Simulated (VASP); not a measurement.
Output of a VASP run:

OSZICAR:
```
...
   5 F= -.52191694E+02 E0= -.52191833E+02  d E =-.665691E-01
       N       E                     dE             d eps       ncg     rms          rms(c)
DAV:   1    -0.521905235517E+02    0.11689E-02   -0.16799E+00  3024   0.984E+00    0.213E-01
DAV:   2    -0.521957596020E+02   -0.52361E-02   -0.53324E-02  3068   0.157E+00    0.149E-01
DAV:   3    -0.521961263149E+02   -0.36671E-03   -0.10863E-02  4134   0.628E-01    0.156E-01
DAV:   4    -0.521954090350E+02    0.71728E-03   -0.46936E-03  4194   0.383E-01    0.590E-02
DAV:   5    -0.521954678836E+02   -0.58849E-04   -0.49190E-04  4028   0.151E-01    0.450E-02
DAV:   6    -0.521954408484E+02    0.27035E-04   -0.26102E-04  3562   0.113E-01    0.136E-02
DAV:   7    -0.521954399772E+02    0.87119E-06   -0.18201E-05  2666   0.327E-02
   6 F= -.52195440E+02 E0= -.52195590E+02  d E =-.374634E-02
       N       E                     dE             d eps       ncg     rms          rms(c)
DAV:   1    -0.521571430918E+02    0.38298E-01   -0.15096E+01  3024   0.295E+01    0.657E-01
DAV:   2    -0.522062914492E+02   -0.49148E-01   -0.49812E-01  3100   0.479E+00    0.470E-01
DAV:   3    -0.522090737559E+02   -0.27823E-02   -0.10674E-01  4146   0.208E+00    0.468E-01
DAV:   4    -0.522023804281E+02    0.66933E-02   -0.42680E-02  4140   0.114E+00    0.175E-01
DAV:   5    -0.522027526419E+02   -0.37221E-03   -0.38168E-03  4014   0.434E-01    0.124E-01
DAV:   6    -0.522025575608E+02    0.19508E-03   -0.20924E-03  3906   0.327E-01    0.428E-02
DAV:   7    -0.522025478346E+02    0.97262E-05   -0.19893E-04  3714   0.103E-01    0.133E-02
DAV:   8    -0.522025470884E+02    0.74616E-06   -0.17431E-05  2420   0.312E-02
   7 F= -.52202547E+02 E0= -.52202742E+02  d E =-.108534E-01
       N       E                     dE             d eps       ncg     rms          rms(c)
DAV:   1    -0.519974223997E+02    0.20513E+00   -0.60172E+01  3024   0.590E+01    0.140E+00
DAV:   2    -0.522123724755E+02   -0.21495E+00   -0.21805E+00  3120   0.995E+00    0.963E-01
DAV:   3    -0.522267654028E+02   -0.14393E-01   -0.47156E-01  4142   0.463E+00    0.975E-01
DAV:   4    -0.521963812818E+02    0.30384E-01   -0.19220E-01  4100   0.234E+00    0.349E-01
DAV:   5    -0.521972833868E+02   -0.90210E-03   -0.11743E-02  3944   0.799E-01    0.203E-01
DAV:   6    -0.521969103638E+02    0.37302E-03   -0.59882E-03  3948   0.571E-01    0.894E-02
DAV:   7    -0.521968352004E+02    0.75163E-04   -0.96803E-04  4142   0.227E-01    0.287E-02
DAV:   8    -0.521968281979E+02    0.70024E-05   -0.83350E-05  3300   0.661E-02
   8 F= -.52196828E+02 E0= -.52197159E+02  d E =-.513456E-02
       N       E                     dE             d eps       ncg     rms          rms(c)
DAV:   1    -0.521129179217E+02    0.83917E-01   -0.29220E+01  3024   0.411E+01    0.911E-01
DAV:   2    -0.522087194269E+02   -0.95802E-01   -0.98006E-01  3044   0.681E+00    0.619E-01
DAV:   3    -0.522160310056E+02   -0.73116E-02   -0.17542E-01  4096   0.241E+00    0.669E-01
DAV:   4    -0.522037541306E+02    0.12277E-01   -0.88323E-02  4158   0.186E+00    0.280E-01
DAV:   5    -0.522045915773E+02   -0.83745E-03   -0.13161E-02  4106   0.754E-01    0.247E-01
DAV:   6    -0.522037409972E+02    0.85058E-03   -0.60996E-03  3930   0.534E-01    0.554E-02
DAV:   7    -0.522037363469E+02    0.46503E-05   -0.31544E-04  3744   0.127E-01    0.200E-02
DAV:   8    -0.522037356093E+02    0.73759E-06   -0.38335E-05  3094   0.373E-02
   9 F= -.52203736E+02 E0= -.52203962E+02  d E =-.120420E-01
```

### OUTCAR
```
------------------------ aborting loop because EDIFF is reached ----------------------------------------
  FORCE on cell =-STRESS in cart. coord.  units (eV):
  Direction    XX          YY          ZZ          XY          YZ          ZX
  --------------------------------------------------------------------------------------
  Total       -2.5916763     -2.7060617     -0.4613837     -0.1617656      0.0000000      0.0000000
  in kB      -22.3430778    -23.3292046     -3.9776311     -1.3945956      0.0000000      0.0000000
  external PRESSURE =     -16.5499712 kB  Pullay stress =       0.0000000 kB
  volume of cell :      185.84
      direct lattice vectors                 reciprocal lattice vectors
     2.740125201  0.000000000  0.000000000     0.364946828  0.129028246  0.000000000
    -0.913375402  2.583414605  0.000000000     0.000000000  0.387084597  0.000000000
     0.000000000  0.000000000 26.253295867     0.000000000  0.000000000  0.038090456
 POSITION                                       TOTAL-FORCE (eV/Angst)
 -----------------------------------------------------------------------------------
      0.91337      1.29171      8.75719         0.000000      0.000000     -0.025517
     -0.00000      0.00000     10.87387         0.000000     -0.000000      0.028970
      0.91337      1.29171     13.12665         0.000000      0.000000      0.000000
      0.00000      0.00000     15.37943         0.000000      0.000000     -0.028970
      0.91337      1.29171     17.49611        -0.000000     -0.000000      0.025517
 -----------------------------------------------------------------------------------
    total drift:                                0.000000      0.000000     -0.000000
  FREE ENERGIE OF THE ION-ELECTRON SYSTEM (eV)
  ---------------------------------------------------
  free  energy   TOTEN  =       -52.2037356093 eV

  energy  without entropy=      -52.2044158808  energy(sigma->0) =      -52.20396237

 reached required accuracy - stopping structural energy minimisation
```
(Selected blocks of OUTCAR.)

POSCAR:
```
Mo(110) slab
1
    2.7401252014     0.0000000000    -0.0000000000
   -0.9133754019     2.5834146048     0.0000000000
    0.0000000000     0.0000000000    26.2532958674
Mo
5
Direct
  0.5000000000   0.5000000000   0.3295600000
  0.0000000000   0.0000000000   0.4147800000
  0.5000000000   0.5000000000   0.5000000000
  0.0000000000   0.0000000000   0.5852200000
  0.5000000000   0.5000000000   0.6704400000
```

Task: Reconstruct the remaining input files.

Result: This is not unique; one that fits is the input of the run itself, PBE GGA, plane waves, VASP's PBE PAW potentials (set 64).

**KPOINTS**
```
Automatic mesh
0
Gamma
11 11 1
0 0 0
```

INCAR:
```
LASPH = T   ! aspherical one-centre terms
ALGO = Normal
LMAXMIX = 4
SIGMA = 0.1   ! width (eV)
NSW = 50   ! most ionic steps
LDIPOL = T
EDIFF = 1E-5   ! SCF stop (eV)
IBRION = 2   ! conjugate gradients
ISIF = 2   ! forces and stress, cell fixed
LREAL = F
IDIPOL = 3
ISMEAR = 1   ! Methfessel-Paxton
GGA = PE   ! PBE
NELMIN = 4
LWAVE = T
PREC = Normal
NELM = 100   ! most electronic steps
ENCUT = 400   ! plane-wave cut-off (eV)
DIPOL = 0.5 0.5 0.5
LCHARG = F
EDIFFG = -0.03   ! ionic stop
SYSTEM = Mo(110) slab
```

POTCAR, in this order: Mo_sv (PBE.64 set). Program: vasp_std.

The cell is a thin slab with vacuum, built from Mo (bcc): (110) face.
